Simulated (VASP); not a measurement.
Computed with r2SCAN meta-GGA, VASP's PBE PAW potentials (set 64) (plane waves; VASP 6.6.1).

The input files of a VASP run:

**INCAR**
```
SYSTEM = Li2S
PREC = Accurate; ENCUT = 600; LREAL = .FALSE.
LASPH = .TRUE.
EDIFF = 1E-7; NELM = 100; ALGO = Normal
LMIXTAU = .TRUE.
ISMEAR = 0; SIGMA = 0.05
METAGGA = R2SCAN
IBRION = 2; NSW = 40; ISIF = 3
EDIFFG = -0.01; PSTRESS = 200
LWAVE = .FALSE.; LCHARG = .FALSE.
```

File KPOINTS:
```
Automatic mesh
0
Gamma
6 6 6
0 0 0
```

POSCAR:
```
Li2S
1
    0.0000000000     2.8415832394     2.8415832394
    2.8415832394     0.0000000000     2.8415832394
    2.8415832394     2.8415832394    -0.0000000000
Li S
2 1
Direct
  0.2500000000   0.2500000000   0.2500000000
  0.7500000000   0.7500000000   0.7500000000
  0.0000000000   0.0000000000   0.0000000000
```

POTCAR, in this order: Li_sv S (PBE.64 set). Program: vasp_std.

Energy and stress use the plane-wave basis of the starting cell.

Task: Estimate the energy per atom (σ→0), volume per atom, band gap (on the k-mesh).

Result: 
- energy per atom (σ→0) = -5.616 eV/atom
- band gap (on the k-mesh) = 3.55 eV
- volume per atom = 11.66 Å^3/atom

**OSZICAR**
```
...
DAV:  10    -0.168476260297E+02   -0.35333E-06   -0.50238E-07   342   0.100E-02    0.335E-03
DAV:  11    -0.168476275373E+02   -0.15076E-05   -0.58917E-07   442   0.703E-03    0.245E-03
DAV:  12    -0.168476292309E+02   -0.16936E-05   -0.94403E-08   222   0.468E-03    0.660E-04
DAV:  13    -0.168476296854E+02   -0.45454E-06   -0.15014E-08   166   0.166E-03    0.377E-04
DAV:  14    -0.168476300358E+02   -0.35038E-06   -0.11110E-08   166   0.103E-03    0.216E-04
DAV:  15    -0.168476302653E+02   -0.22945E-06   -0.69560E-09   166   0.776E-04    0.433E-05
DAV:  16    -0.168476302435E+02    0.21714E-07   -0.35213E-09   166   0.598E-04
   3 F= -.12479849E+02 E0= -.12479849E+02  d E =-.823942E+00
```

The compound is Li2S in the antifluorite structure. This run relaxes it under an external pressure of 20 GPa. Symmetry was kept, so distortions that lower it aren't found.
